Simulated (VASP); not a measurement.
# F2 in VASP: further runs

F2 is run at these levels: PBE0; tasks: single point, relaxation of the atoms.

Everything below comes from runs of VASP 6.6.1. Logs are shortened: lines on timing, memory, paths and dates and some standing lists are left out, and cuts for length are marked.

### 1 The cell of the first run

The cell holds a molecule in a box, 2 atoms: a = 12.000 Å, b = 12.500 Å, c = 13.000 Å, α = 90.00°, β = 90.00°, γ = 90.00°.

### 2 Single point, PBE0

Input file POSCAR:

```
F
1.0
   12.0000000000      0.0000000000      0.0000000000
    0.0000000000     12.5000000000      0.0000000000
    0.0000000000      0.0000000000     13.0000000000
F
2
Direct
    0.4500000000      0.4700000000      0.4470387608
    0.4500000000      0.4700000000      0.5529612392
```

Input file INCAR.step1:

```
SYSTEM = F
PREC     = Accurate       ! precision mode
ENCUT    = 520            ! plane-wave cutoff, eV
EDIFF    = 1E-5           ! SCF threshold, eV
ISMEAR   = 0              ! smearing method
SIGMA    = 0.01           ! smearing width, eV
LREAL    = .False.        ! projectors in reciprocal space
LASPH    = .True.         ! aspherical terms in the spheres
NELM     = 60             ! most SCF steps
ALGO     = Normal         ! electronic algorithm
ISIF     = 2              ! what is computed and relaxed
LWAVE    = .True.         ! write WAVECAR
LCHARG   = .False.        ! write CHGCAR
GGA      = PE             ! functional
NBANDS   = 14             ! bands
LUSENCCL = .False.
```

Input file INCAR.step2:

```
SYSTEM = F
PREC     = Accurate       ! precision mode
ENCUT    = 520            ! plane-wave cutoff, eV
EDIFF    = 1E-6           ! SCF threshold, eV
ISMEAR   = 0              ! smearing method
SIGMA    = 0.01           ! smearing width, eV
LREAL    = .False.        ! projectors in reciprocal space
LASPH    = .True.         ! aspherical terms in the spheres
NELM     = 60             ! most SCF steps
ALGO     = Normal         ! electronic algorithm
ISIF     = 2              ! what is computed and relaxed
LWAVE    = .False.        ! write WAVECAR
LCHARG   = .False.        ! write CHGCAR
GGA      = PE             ! functional
LHFCALC  = .True.         ! exact exchange
AEXX     = 0.25           ! exact-exchange fraction
PRECFOCK = Normal       
ISTART   = 1            
NBANDS   = 14             ! bands
LUSENCCL = .False.
```

Input file KPOINTS:

```
Automatic mesh
0
Gamma
  1 1 1
  0 0 0
```

Potentials or basis: VASP PAW PBE potentials, release 64 (F).

Started as:

```bash
$ cat potpaw_PBE.64/F/POTCAR > POTCAR
$ cp INCAR.step1 INCAR
$ mpirun -np 1 vasp_gam > vasp.out
$ cp INCAR.step2 INCAR
$ mpirun -np 1 vasp_gam > vasp.out
```

OUTCAR:

```text
SYSTEM = F
   PREC = Accurate
   ENCUT = 520
   EDIFF = 1E-6
   ISMEAR = 0
   LREAL = .False.
   LASPH = .True.
   NELM = 60
   ISIF = 2
   GGA = PE
   LHFCALC = .True.
   AEXX = 0.25
   PRECFOCK = Normal
   ISTART = 1

 ion  position               nearest neighbor table
   1  0.450  0.470  0.447-   2 1.38
   2  0.450  0.470  0.553-   1 1.38

  LATTYP: Found a simple orthorhombic cell.
 ALAT       =    12.0000000000
 B/A-ratio  =     1.0416666667
 C/A-ratio  =     1.0833333333

  Lattice vectors:

 A1 = (  12.0000000000,   0.0000000000,   0.0000000000)
 A2 = (   0.0000000000,  12.5000000000,   0.0000000000)
 A3 = (   0.0000000000,   0.0000000000,  13.0000000000)

Analysis of symmetry for initial positions (statically):
=====================================================================
 Subroutine PRICEL returns:
 Original cell was already a primitive cell.

 Routine SETGRP: Setting up the symmetry group for a
 simple orthorhombic supercell.

 Subroutine GETGRP returns: Found  8 space group operations
 (whereof  2 operations were pure point group operations)
 out of a pool of  8 trial point group operations.

The static configuration has the point symmetry C_1h.
 The point group associated with its full space group is D_2h.

Analysis of symmetry for dynamics (positions and initial velocities):
=====================================================================
 Subroutine PRICEL returns:
 Original cell was already a primitive cell.

 Routine SETGRP: Setting up the symmetry group for a
 simple orthorhombic supercell.

 Subroutine GETGRP returns: Found  8 space group operations
 (whereof  2 operations were pure point group operations)
 out of a pool of  8 trial point group operations.

The dynamic configuration has the point symmetry C_1h.
 The point group associated with its full space group is D_2h.

 Subroutine INISYM returns: Found  8 space group operations
 (whereof  2 operations are pure point group operations),
 and found     1 'primitive' translations

----------------------------------------------------------------------------------------

                                     Primitive cell

  volume of cell :    1950.0000

  direct lattice vectors                    reciprocal lattice vectors
    12.000000000  0.000000000  0.000000000     0.083333333  0.000000000  0.000000000
     0.000000000 12.500000000  0.000000000     0.000000000  0.080000000  0.000000000
     0.000000000  0.000000000 13.000000000     0.000000000  0.000000000  0.076923077

  length of vectors
    12.000000000 12.500000000 13.000000000     0.083333333  0.080000000  0.076923077

  position of ions in fractional coordinates (direct lattice)
     0.450000000  0.470000000  0.447038761
     0.450000000  0.470000000  0.552961239

  ion indices of the primitive-cell ions
   primitive index   ion index
                 1           1
                 2           2

----------------------------------------------------------------------------------------

 KPOINTS: Automatic mesh

Automatic generation of k-mesh.
 Grid dimensions read from file:
 generate k-points for:    1    1    1

 Generating k-lattice:

  Cartesian coordinates                     Fractional coordinates (reciprocal lattice)
     0.083333333  0.000000000  0.000000000     1.000000000  0.000000000  0.000000000
     0.000000000  0.080000000  0.000000000     0.000000000  1.000000000  0.000000000
     0.000000000  0.000000000  0.076923077     0.000000000  0.000000000  1.000000000

  Length of vectors
     0.083333333  0.080000000  0.076923077

  Shift w.r.t. Gamma in fractional coordinates (k-lattice)
     0.000000000  0.000000000  0.000000000

 Subroutine IBZKPT returns following result:
 ===========================================

 Found      1 irreducible k-points:

 Following reciprocal coordinates:
            Coordinates               Weight
  0.000000  0.000000  0.000000      1.000000
   k-points           NKPTS =      1   k-points in BZ     NKDIM =      1   number of bands    NBANDS=     14
   number of dos      NEDOS =    301   number of ions     NIONS =      2
   total plane-waves  NPLWV = 846720
   dimension x,y,z NGX =    90 NGY =   96 NGZ =   98
   dimension x,y,z NGXF=   180 NGYF=  192 NGZF=  196
   ions per type =               2
   NGX,Y,Z   is equivalent  to a cutoff of  12.47, 12.77, 12.53 a.u.
   NGXF,Y,Z  is equivalent  to a cutoff of  24.94, 25.54, 25.06 a.u.
 SYSTEM =  F
   PREC   = accura    normal or accurate (medium, high low for compatibility)
   ISTART =      1    job   : 0-new  1-cont  2-samecut
   ICHARG =      0    charge: 1-file 2-atom 10-const
   ISPIN  =      1    spin polarized calculation?
   LNONCOLLINEAR =      F non collinear calculations
   LSORBIT =      F    spin-orbit coupling
   LASPH  =      T    aspherical Exc in radial PAW
   ENCUT  =  520.0 eV  38.22 Ry    6.18 a.u.  22.31 23.24 24.17*2*pi/ulx,y,z
   NELM   =     60;   NELMIN=  2; NELMDL=  0     # of ELM steps
   EDIFF  = 0.1E-05   stopping-criterion for ELM
   LREAL  =      F    real-space projection
   EDIFFG = 0.1E-04   stopping-criterion for IOM
   NSW    =      0    number of steps for IOM
   IBRION =     -1    ionic relax: 0-MD 1-quasi-New 2-CG
   NFREE  =      0    steps in history (QN), initial steepest desc. (CG)
   ISIF   =      2    stress and relaxation
   ISYM   =      3    0-nonsym 1-usesym 2-fastsym
   POTIM  = 0.5000    time-step for ionic-motion
   TEBEG  =    0.0;   TEEND  =   0.0 temperature during run
   PSTRESS=    0.0 pullay stress
   NELECT =      14.0000    total number of electrons
   NUPDOWN=      -1.0000    fix difference up-down
   EMIN   =  10.00;   EMAX   =-10.00  energy-range for DOS
   EFERMI =   0.00;   METHOD = LEGACY
   ISMEAR =     0;   SIGMA  =   0.01  broadening in eV -4-tet -1-fermi 0-gaus
   EFERMI_NEDOS =   21; number of points for ismear=-14 and -15
   IALGO  =     38    algorithm
   IMIX   =      1    mixing-type and parameters
     AMIX     =   0.40;   BMIX     =  1.00
     AMIX_MAG =   1.60;   BMIX_MAG =  1.00
  volume/ion in A,a.u.               =     975.00      6579.62
  Fermi-wavevector in a.u.,A,eV,Ry     =   0.315820  0.596813  1.357074  0.099742
  Thomas-Fermi vector in A             =   1.198322
   LORBIT       =      0    0 simple, 1 ext, 2 COOP (PROOUT), +10 PAW based schemes
   GGA     = PE    functional components
   LHFCALC =     T    Hartree Fock is set to
   PRECFOCK=normal    Normal, Fast or Accurate (Low or Medium for compatibility)
   ENCUT4O =  -1.0   cutoff for four orbital integrals eV
   NKREDX  =     1    reduce k-point grid by
   NKREDY  =     1    reduce k-point grid by
   NKREDZ  =     1    reduce k-point grid by
   AEXX    =    0.2500 exact exchange contribution
   HFSCREEN=    0.0000 screening length (either q_TF or 0.3 A-1)
   HFSCREENC=   0.0000 screening length for correlation (either q_TF or 0.3 A-1)
   ENCUTFOCK=  -1.0 apply spherical cutoff to Coloumb kernel
   IVDW    =     0    specifies the selected vdW correction
   LEPSILON=     F    determine dielectric tensor
   LRPA    =     F    only Hartree local field effects (RPA)
 non-spin polarized calculation
 Gauss-broadening in eV      SIGMA  =   0.01
  energy-cutoff  :      520.00
  volume of cell :     1950.00
 maximum number of plane-waves:     26244
 NGX is ok and might be reduce to    90
  NGX = 70; NGY = 70; NGZ = 80

 number of electron      13.9999982 magnetization

 Free energy of the ion-electron system (eV)
  ---------------------------------------------------
  ext. energy  EPLUGINS =         0.00000000
  ---------------------------------------------------
  free energy    TOTEN  =        -7.18419399 eV

  energy without entropy =       -7.18419399  energy(sigma->0) =       -7.18419399

 E-fermi : -11.5289     XC(G=0):  -0.2376

 val. band max:      -11.5899220581   @ k =   0.0000   0.0000   0.0000
 cond. band min:      -3.3668097490   @ k =   0.0000   0.0000   0.0000
 fundamental gap:      8.2231123091
 Fermi energy:       -11.5288826237

 k-point     1 :       0.0000    0.0000    0.0000
  band No.  band energies     occupation
      1     -38.2706      2.00000
      2     -30.9013      2.00000
      3     -17.0438      2.00000
      4     -15.4836      2.00000
      5     -15.4835      2.00000
      6     -11.5900      2.00000
      7     -11.5899      2.00000
      8      -3.3668      0.00000
      9      -0.0898      0.00000
     10       0.7354      0.00000
     11       0.8333      0.00000
     12       0.8923      0.00000
     13       0.9125      0.00000
     14       0.9689      0.00000

------------------------ aborting loop because EDIFF is reached ----------------------------------------

  FORCE on cell =-STRESS in cart. coord.  units (eV):
  Direction    XX          YY          ZZ          XY          YZ          ZX
  --------------------------------------------------------------------------------------
  -------------------------------------------------------------------------------------
  Total       -0.1043806     -0.1052365      0.6521523     -0.0000000      0.0000000      0.0000000
  in kB       -0.0857621     -0.0864654      0.5358275     -0.0000000      0.0000000      0.0000000
  external PRESSURE =       0.1212000 kB  Pullay stress =       0.0000000 kB

 VOLUME and BASIS-vectors are now :
 -----------------------------------------------------------------------------
  energy-cutoff  :      520.00
  volume of cell :     1950.00
      direct lattice vectors                 reciprocal lattice vectors
    12.000000000  0.000000000  0.000000000     0.083333333  0.000000000  0.000000000
     0.000000000 12.500000000  0.000000000     0.000000000  0.080000000  0.000000000
     0.000000000  0.000000000 13.000000000     0.000000000  0.000000000  0.076923077

 POSITION                                       TOTAL-FORCE (eV/Angst)
 -----------------------------------------------------------------------------------
      5.40000      5.87500      5.81150         0.000000      0.000000     -0.556001
      5.40000      5.87500      7.18850         0.000000      0.000000      0.556001
 -----------------------------------------------------------------------------------
    total drift:                                0.000000      0.000319      0.000001

  FREE ENERGIE OF THE ION-ELECTRON SYSTEM (eV)
  ---------------------------------------------------
  free  energy   TOTEN  =        -7.1841939932 eV

  energy  without entropy=       -7.1841939932  energy(sigma->0) =       -7.18419399
```

Wall time 69 s (1 × NVIDIA H100 80GB with 1 thread of AMD EPYC 7R13 (Zen 3), shared host); peak memory 1.8 GiB.

What came out:

```
Free energy                     : -7.1842 eV
Largest force                   : 0.556 eV/Å
Gap between the frontier levels : 8.22 eV
```

Forces in eV/Å, atoms in the order of the input:
```
F    0.000  0.000 -0.556
F    0.000  0.000  0.556
```

Levels at points of the mesh, in eV from the valence-band top:
| k point | band 5 | band 6 | band 7 | band 8 | band 9 | band 10 |
| --- | --- | --- | --- | --- | --- | --- |
| (0.00, 0.00, 0.00) | -3.89 | 0.00 | 0.00 | 8.22 | 11.50 | 12.33 |

Caveat: the PAW data sets were made with another functional, which shifts forces and pressure a little.

### 3 Relaxation of the atoms, PBE0

Input file POSCAR:

```
F
1.0
   12.0000000000      0.0000000000      0.0000000000
    0.0000000000     12.5000000000      0.0000000000
    0.0000000000      0.0000000000     13.0000000000
F
2
Direct
    0.4500000000      0.4700000000      0.4456109785
    0.4500000000      0.4700000000      0.5543890215
```

Input file INCAR.step1:

```
SYSTEM = F
ALGO = Normal
EDIFF = 1E-5
ENCUT = 520
GGA = PE
ISMEAR = 0
LASPH = .TRUE.
LCHARG = .FALSE.
LREAL = .FALSE.
LUSENCCL = .FALSE.
LWAVE = .TRUE.
NBANDS = 14
NELM = 60
PREC = Accurate
SIGMA = 0.01
```

Input file INCAR.step2:

```
SYSTEM = F
AEXX = 0.25
ALGO = Normal
EDIFF = 1E-6
EDIFFG = -0.01
ENCUT = 520
GGA = PE
IBRION = 2
ISIF = 2
ISMEAR = 0
ISTART = 1
LASPH = .TRUE.
LCHARG = .FALSE.
LHFCALC = .TRUE.
LREAL = .FALSE.
LUSENCCL = .FALSE.
LWAVE = .FALSE.
NELM = 60
NSW = 80
PREC = Accurate
PRECFOCK = Normal
SIGMA = 0.01
```

Input file KPOINTS:

```
k-points
0
G
  1 1 1
  0 0 0
```

Potentials or basis: VASP PAW PBE potentials, release 64 (F).

Started as:

```bash
$ cat potpaw_PBE.64/F/POTCAR > POTCAR
$ cp INCAR.step1 INCAR
$ mpirun -np 1 vasp_gam > vasp.out
$ cp INCAR.step2 INCAR
$ mpirun -np 1 vasp_gam > vasp.out
```

Wall time 2.2 min (1 × NVIDIA H100 80GB with 1 thread of AMD EPYC 7R13 (Zen 3), shared host); peak memory 1.8 GiB.

It converged, with:

| Quantity | Value |
| --- | --- |
| Free energy | -7.1877 eV |
| Energy gained by relaxing | 5.9 meV/atom |
| Ionic steps | 4 |
| Largest force after relaxing | 0.009 eV/Å |
| Gap between the frontier levels | 8.04 eV |

Forces on the atoms (eV/Å):
```
F    0.000  0.000  0.009
F    0.000  0.000 -0.009
```

Step by step:
| step | energy change (eV) | largest force (eV/Å) | pressure (GPa) |
| --- | --- | --- | --- |
| 1 | 0.0000 | 0.9499 | -0.05 |
| 2 | 0.0977 | 3.5016 | 0.12 |
| 3 | -0.0119 | 0.0105 | -0.01 |
| 4 | -0.0119 | 0.0094 | -0.01 |

Final structure:
```
F
1.0
    12.00000    0.00000    0.00000
     0.00000   12.50000    0.00000
     0.00000    0.00000   13.00000
F
2
Direct
  0.45000 0.47000 0.44654
  0.45000 0.47000 0.55346
```

Levels at points of the mesh, in eV from the valence-band top:
| k point | band 5 | band 6 | band 7 | band 8 | band 9 | band 10 |
| --- | --- | --- | --- | --- | --- | --- |
| (0.00, 0.00, 0.00) | -3.76 | 0.00 | 0.00 | 8.04 | 11.57 | 12.40 |

Caveat: the PAW data sets were made with another functional, which shifts forces and pressure a little.
